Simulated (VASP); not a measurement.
# YMgAg (P1) in VASP: single point with r2SCAN

Aim: the single point of YMgAg with r2SCAN.

All numbers are computed with VASP 6.6.1; they aren't measurements. Logs are shortened: lines on timing, memory, paths and dates and some standing lists are left out, and cuts for length are marked.

## (1) The cell of the first run

The typed cell holds 9 atoms: a = 7.603 Å, b = 7.339 Å, c = 4.267 Å, α = 90.66°, β = 89.76°, γ = 59.75°.

## (2) Single point, r2SCAN

Contents of POSCAR:

```
YMgAg
1.0
    3.8544958700      6.5534845200      0.0157969800
   -3.5895670500      6.4005272500     -0.0443043100
    0.0324632600     -0.0088902000      4.2668450300
Y Ag Mg
3 3 3
Direct
    0.5605300000      0.4488900000      0.5109280000
    0.3675340000      0.0305680000      0.4925440000
    0.0174670000      0.5520330000      0.4806000000
    0.3290600000      0.3123260000      0.9866150000
    0.6548910000      0.7009610000      0.0088360000
    0.0201330000      0.9888090000      0.5510570000
    0.2473280000      0.6975180000      0.0132880000
    0.7262990000      0.0111410000      0.9725550000
    0.9745920000      0.2520680000      0.0373670000
```

Contents of INCAR.step1:

```
  PREC = Accurate
  ENCUT = 520
  ISMEAR = -1
  SIGMA = 0.1
  LREAL = F
  LASPH = T
  NELM = 100
  NBANDS = 46
  GGA = PE
  ALGO = Normal
  EDIFF = 1E-4
  LWAVE = T
  LCHARG = F
```

Contents of INCAR.step2:

```
  PREC = Accurate
  ENCUT = 520
  EDIFF = 1E-6
  ISMEAR = -1
  SIGMA = 0.1
  LREAL = F
  LASPH = T
  NELM = 100
  ALGO = Normal
  ISIF = 2
  LWAVE = F
  LCHARG = F
  METAGGA = R2SCAN
  LMIXTAU = T
  NBANDS = 46
  ISTART = 1
```

Contents of KPOINTS:

```
Automatic mesh
0
Gamma
  3 3 4
  0.5 0 0.5
```

Potentials or basis: VASP PAW PBE potentials, release 64 (Y_sv, Ag, Mg).

Started as:

```console
$ cat potpaw_PBE.64/Y_sv/POTCAR potpaw_PBE.64/Ag/POTCAR potpaw_PBE.64/Mg/POTCAR > POTCAR
$ cp INCAR.step1 INCAR
$ mpirun -np 1 vasp_std > vasp.out
$ cp INCAR.step2 INCAR
$ mpirun -np 1 vasp_std > vasp.out
```

OUTCAR:

```text
PREC = Accurate
   ENCUT = 520
   EDIFF = 1E-6
   ISMEAR = -1
   LREAL = F
   LASPH = T
   NELM = 100
   ISIF = 2
   METAGGA = R2SCAN
   ISTART = 1

 ion  position               nearest neighbor table
   1  0.561  0.449  0.511-   7 3.01   7 3.04   5 3.12   5 3.15   4 3.16   4 3.30   9 3.37   6 3.43
                             8 3.45   9 3.55   8 3.59   2 3.75   3 3.81   3 3.91   2 4.01
   2  0.368  0.031  0.493-   6 2.82   4 2.84   4 2.92   5 3.07   5 3.21   9 3.25   8 3.36   3 3.39
                             9 3.45   8 3.45   7 3.63   1 3.75   7 3.76   1 4.01
   3  0.017  0.552  0.481-   4 2.97   9 3.03   4 3.05   5 3.15   7 3.17   6 3.23   5 3.28   7 3.35
                             9 3.38   2 3.39   8 3.60   8 3.69   1 3.81   1 3.91
   4  0.329  0.312  0.987-   7 2.57   8 2.70   2 2.84   2 2.92   9 2.95   3 2.97   3 3.05   1 3.16
                             1 3.30
   5  0.655  0.701  0.009-   8 2.60   9 2.95   2 3.07   7 3.11   1 3.12   3 3.15   1 3.15   2 3.21
                             3 3.28
   6  0.020  0.989  0.551-   9 2.72   8 2.80   7 2.80   2 2.82   9 2.84   7 2.99   3 3.23   8 3.29
                             1 3.43
   7  0.247  0.698  0.013-   4 2.57   6 2.80   6 2.99   1 3.01   1 3.04   5 3.11   3 3.17   3 3.35
                             8 3.44   9 3.52   2 3.63   2 3.76
   8  0.726  0.011  0.973-   5 2.60   4 2.70   6 2.80   9 3.18   6 3.29   2 3.36   7 3.44   1 3.45
                             2 3.45   1 3.59   3 3.60   3 3.69
   9  0.975  0.252  0.037-   6 2.72   6 2.84   4 2.95   5 2.95   3 3.03   8 3.18   2 3.25   1 3.37
                             3 3.38   2 3.45   7 3.52   1 3.55

  LATTYP: Found a triclinic cell.
 ALAT       =     7.4458767683
 B/A-ratio  =     1.0211015008
 C/A-ratio  =     0.5730658614
 COS(alpha) =     0.0041388245
 COS(beta)  =     0.0156348718
 COS(gamma) =     0.5245708005

  Lattice vectors:

 A1 = (   7.4440629200,   0.1529572700,   0.0601012900)
 A2 = (   3.8544958700,   6.5534845200,   0.0157969800)
 A3 = (   0.0324632600,  -0.0088902000,   4.2668450300)

Analysis of symmetry for initial positions (statically):
=====================================================================
 Subroutine PRICEL returns:
 Original cell was already a primitive cell.

 Routine SETGRP: Setting up the symmetry group for a
 triclinic supercell.

 Subroutine GETGRP returns: Found  1 space group operations
 (whereof  1 operations were pure point group operations)
 out of a pool of  2 trial point group operations.

The static configuration has the point symmetry C_1 .

Analysis of symmetry for dynamics (positions and initial velocities):
=====================================================================
 Subroutine PRICEL returns:
 Original cell was already a primitive cell.

 Routine SETGRP: Setting up the symmetry group for a
 triclinic supercell.

 Subroutine GETGRP returns: Found  1 space group operations
 (whereof  1 operations were pure point group operations)
 out of a pool of  2 trial point group operations.

The dynamic configuration has the point symmetry C_1 .

 Subroutine INISYM returns: Found  1 space group operations
 (whereof  1 operations are pure point group operations),
 and found     1 'primitive' translations

----------------------------------------------------------------------------------------

                                     Primitive cell

  volume of cell :     205.6268

  direct lattice vectors                    reciprocal lattice vectors
     3.854495870  6.553484520  0.015796980     0.132811806  0.074478081 -0.000855287
    -3.589567050  6.400527250 -0.044304310    -0.135988334  0.079979970  0.001201277
     0.032463260 -0.008890200  4.266845030    -0.001903724  0.000554726  0.234380842

  length of vectors
     7.602995943  7.338508265  4.266977784     0.152271770  0.157769027  0.234389230

  position of ions in fractional coordinates (direct lattice)
     0.560530000  0.448890000  0.510928000
     0.367534000  0.030568000  0.492544000
     0.017467000  0.552033000  0.480600000
     0.329060000  0.312326000  0.986615000
     0.654891000  0.700961000  0.008836000
     0.020133000  0.988809000  0.551057000
     0.247328000  0.697518000  0.013288000
     0.726299000  0.011141000  0.972555000
     0.974592000  0.252068000  0.037367000

  ion indices of the primitive-cell ions
   primitive index   ion index
                 1           1
                 2           2
                 3           3
                 4           4
                 5           5
                 6           6
                 7           7
                 8           8
                 9           9

----------------------------------------------------------------------------------------

 KPOINTS: Automatic mesh

Automatic generation of k-mesh.
 Grid dimensions read from file:
 generate k-points for:    3    3    4

 Generating k-lattice:

  Cartesian coordinates                     Fractional coordinates (reciprocal lattice)
     0.044270602  0.024826027 -0.000285096     0.333333333  0.000000000  0.000000000
    -0.045329445  0.026659990  0.000400426     0.000000000  0.333333333  0.000000000
    -0.000475931  0.000138681  0.058595211    -0.000000000  0.000000000  0.250000000

  Length of vectors
     0.050757257  0.052589676  0.058597308

  Shift w.r.t. Gamma in fractional coordinates (k-lattice)
     0.500000000  0.000000000  0.500000000

 Subroutine IBZKPT returns following result:
 ===========================================

 Found     18 irreducible k-points:

 Following reciprocal coordinates:
            Coordinates               Weight
  0.166667  0.000000  0.125000      2.000000
  0.500000  0.000000  0.125000      2.000000
 -0.166667 -0.000000  0.125000      2.000000
  0.166667  0.333333  0.125000      2.000000
  0.500000  0.333333  0.125000      2.000000
 -0.166667  0.333333  0.125000      2.000000
[... 10 lines left out ...]
  0.500000 -0.333333  0.375000      2.000000
 -0.166667 -0.333333  0.375000      2.000000
   k-points           NKPTS =     18   k-points in BZ     NKDIM =     18   number of bands    NBANDS=     46
   number of dos      NEDOS =    301   number of ions     NIONS =      9
   total plane-waves  NPLWV = 107520
   dimension x,y,z NGX =    60 NGY =   56 NGZ =   32
   dimension x,y,z NGXF=   120 NGYF=  112 NGZF=   64
   ions per type =               3   3   3
   NGX,Y,Z   is equivalent  to a cutoff of  13.12, 12.69, 12.47 a.u.
   NGXF,Y,Z  is equivalent  to a cutoff of  26.24, 25.37, 24.94 a.u.
 SYSTEM =  unknown system
   PREC   = accura    normal or accurate (medium, high low for compatibility)
   ISTART =      1    job   : 0-new  1-cont  2-samecut
   ICHARG =      0    charge: 1-file 2-atom 10-const
   ISPIN  =      1    spin polarized calculation?
   LNONCOLLINEAR =      F non collinear calculations
   LSORBIT =      F    spin-orbit coupling
   LASPH  =      T    aspherical Exc in radial PAW
   ENCUT  =  520.0 eV  38.22 Ry    6.18 a.u.  14.14 13.64  7.93*2*pi/ulx,y,z
   NELM   =    100;   NELMIN=  2; NELMDL=  0     # of ELM steps
   EDIFF  = 0.1E-05   stopping-criterion for ELM
   LREAL  =      F    real-space projection
   EDIFFG = 0.1E-04   stopping-criterion for IOM
   NSW    =      0    number of steps for IOM
   IBRION =     -1    ionic relax: 0-MD 1-quasi-New 2-CG
   NFREE  =      0    steps in history (QN), initial steepest desc. (CG)
   ISIF   =      2    stress and relaxation
   ISYM   =      2    0-nonsym 1-usesym 2-fastsym
   POTIM  = 0.5000    time-step for ionic-motion
   TEBEG  =    0.0;   TEEND  =   0.0 temperature during run
   PSTRESS=    0.0 pullay stress
   NELECT =      72.0000    total number of electrons
   NUPDOWN=      -1.0000    fix difference up-down
   EMIN   =  10.00;   EMAX   =-10.00  energy-range for DOS
   EFERMI =   0.00;   METHOD = LEGACY
   ISMEAR =    -1;   SIGMA  =   0.10  broadening in eV -4-tet -1-fermi 0-gaus
   EFERMI_NEDOS =   21; number of points for ismear=-14 and -15
   IALGO  =     38    algorithm
   IMIX   =      4    mixing-type and parameters
     AMIX     =   0.40;   BMIX     =  1.00
     AMIX_MAG =   1.60;   BMIX_MAG =  1.00
  volume/ion in A,a.u.               =      22.85       154.18
  Fermi-wavevector in a.u.,A,eV,Ry     =   1.153876  2.180509 18.115200  1.331430
  Thomas-Fermi vector in A             =   2.290517
   LORBIT       =      0    0 simple, 1 ext, 2 COOP (PROOUT), +10 PAW based schemes
   METAGGA = R2SCAN    functional components
   LHFCALC =     F    Hartree Fock is set to
   AEXX    =    0.0000 exact exchange contribution
   IVDW    =     0    specifies the selected vdW correction
   LEPSILON=     F    determine dielectric tensor
   LRPA    =     F    only Hartree local field effects (RPA)
 non-spin polarized calculation
  energy-cutoff  :      520.00
  volume of cell :      205.63
 maximum number of plane-waves:      5554
 NGX is ok and might be reduce to    60
   NGX = 29   NGY = 27   NGZ = 15

 number of electron      72.0000003 magnetization

 Free energy of the ion-electron system (eV)
  ---------------------------------------------------
  ext. energy  EPLUGINS =         0.00000000
  ---------------------------------------------------
  free energy    TOTEN  =      -138.95384191 eV

  energy without entropy =     -138.70225377  energy(sigma->0) =     -138.82804784

 E-fermi :   4.6643     XC(G=0): -10.7422

 val. band max:        4.6593319570   @ k =   0.5000  -0.3333   0.1250
 cond. band min:       4.6845425433   @ k =  -0.1667  -0.0000   0.3750
 fundamental gap:      0.0252105863
 Fermi energy:         4.6642936881

 k-point     1 :       0.1667    0.0000    0.1250
  band No.  band energies     occupation
      1     -39.8825      2.00000
      2     -39.8294      2.00000
      3     -39.7483      2.00000
      4     -19.3279      2.00000
      5     -19.2584      2.00000
      6     -19.2382      2.00000
[... 38 lines left out ...]
     45       7.6116      0.00000
     46       7.8798      0.00000

 k-point     2 :       0.5000    0.0000    0.1250
  band No.  band energies     occupation
      1     -39.8822      2.00000
      2     -39.8296      2.00000
      3     -39.7485      2.00000
      4     -19.3199      2.00000
      5     -19.2576      2.00000
      6     -19.1978      2.00000
[... 38 lines left out ...]
     45       7.7954      0.00000
     46       8.0512      0.00000

 k-point     3 :      -0.1667   -0.0000    0.1250
  band No.  band energies     occupation
      1     -39.8825      2.00000
      2     -39.8294      2.00000
      3     -39.7483      2.00000
      4     -19.3280      2.00000
      5     -19.2582      2.00000
      6     -19.2382      2.00000
[... 38 lines left out ...]
     45       7.6441      0.00000
     46       7.8338      0.00000

 k-point     4 :       0.1667    0.3333    0.1250
  band No.  band energies     occupation
      1     -39.8824      2.00000
      2     -39.8295      2.00000
      3     -39.7484      2.00000
      4     -19.3212      2.00000
      5     -19.2603      2.00000
      6     -19.2336      2.00000
[... 626 lines left out ...]
     45       7.4668      0.00000
     46       7.6174      0.00000

 k-point    17 :       0.5000   -0.3333    0.3750
  band No.  band energies     occupation
      1     -39.8804      2.00000
      2     -39.8281      2.00000
      3     -39.7468      2.00000
      4     -19.3140      2.00000
      5     -19.2566      2.00000
      6     -19.2333      2.00000
[... 38 lines left out ...]
     45       7.4126      0.00000
     46       7.4845      0.00000

 k-point    18 :      -0.1667   -0.3333    0.3750
  band No.  band energies     occupation
      1     -39.8807      2.00000
      2     -39.8278      2.00000
      3     -39.7468      2.00000
      4     -19.3138      2.00000
      5     -19.2585      2.00000
      6     -19.2429      2.00000
[... 38 lines left out ...]
     45       7.2774      0.00000
     46       7.5324      0.00000

------------------------ aborting loop because EDIFF is reached ----------------------------------------

  FORCE on cell =-STRESS in cart. coord.  units (eV):
  Direction    XX          YY          ZZ          XY          YZ          ZX
  --------------------------------------------------------------------------------------
  -------------------------------------------------------------------------------------
  Total        4.5794440      6.0358739      3.0245794     -0.8511647     -0.0259762     -0.9607128
  in kB       35.6815461     47.0295760     23.5665438     -6.6320000     -0.2023981     -7.4855633
  external PRESSURE =      35.4258886 kB  Pullay stress =       0.0000000 kB

 VOLUME and BASIS-vectors are now :
 -----------------------------------------------------------------------------
  energy-cutoff  :      520.00
  volume of cell :      205.63
      direct lattice vectors                 reciprocal lattice vectors
     3.854495870  6.553484520  0.015796980     0.132811806  0.074478081 -0.000855287
    -3.589567050  6.400527250 -0.044304310    -0.135988334  0.079979970  0.001201277
     0.032463260 -0.008890200  4.266845030    -0.001903724  0.000554726  0.234380842

 POSITION                                       TOTAL-FORCE (eV/Angst)
 -----------------------------------------------------------------------------------
      0.56583      6.54202      2.16902         1.109379      0.171900     -0.000876
      1.32292      2.59990      2.10606         1.356262     -0.211289      0.061087
     -1.89863      3.64350      2.02646        -1.157558      0.131695      0.632825
      0.17927      4.14677      4.20109        -0.079029      0.074058      0.141508
      0.00841      8.77826      0.01699         0.235446     -0.750205     -0.043691
     -3.45390      6.45594      2.30778        -0.309728     -0.712297     -0.554365
     -1.55003      6.08523      0.02970        -1.548017      1.023963     -0.017201
      2.79110      4.82245      4.16072         0.412250      0.713448      0.284818
      2.85296      8.00001      0.16367        -0.019005     -0.441273     -0.504105
 -----------------------------------------------------------------------------------
    total drift:                                0.000332     -0.000152     -0.000496

  FREE ENERGIE OF THE ION-ELECTRON SYSTEM (eV)
  ---------------------------------------------------
  free  energy   TOTEN  =      -138.9538419062 eV

  energy  without entropy=     -138.7022537682  energy(sigma->0) =     -138.82804784
```

It took 22 min on 1 thread of Intel Xeon Platinum 8375C at 2.90GHz (Ice Lake), shared host; peak memory 0.43 GiB.

Results:

- Free energy: -138.9538 eV
- Pressure: 3.5 GPa
- Largest force: 1.856 eV/Å
- Band gap on the k mesh: zero (bands 36 and 37 overlap by 0.79 eV)

Forces in eV/Å, atoms in the order of the input:
```
Y    1.109  0.172 -0.001
Y    1.356 -0.211  0.061
Y   -1.158  0.132  0.633
Ag  -0.079  0.074  0.142
Ag   0.235 -0.750 -0.044
Ag  -0.310 -0.712 -0.554
Mg  -1.548  1.024 -0.017
Mg   0.412  0.713  0.285
Mg  -0.019 -0.441 -0.504
```

Stress tensor (GPa, compression positive):
```
 3.57 -0.66 -0.75
-0.66  4.70 -0.02
-0.75 -0.02  2.36
```

Levels at points of the mesh, in eV from the Fermi level:
```tsv
k point	band 34	band 35	band 36	band 37	band 38	band 39
(0.17, 0.00, 0.12)	-1.31	-0.09	0.31	0.52	0.78	1.05
```

Caveat: the k points lie up to 0.37 Å⁻¹ apart, too coarse for converged energies and pressures of a metal; the PAW data sets were made with another functional, which shifts forces and pressure a little.

The gap in the log of VASP goes by the Fermi energy; the results here count the filled bands.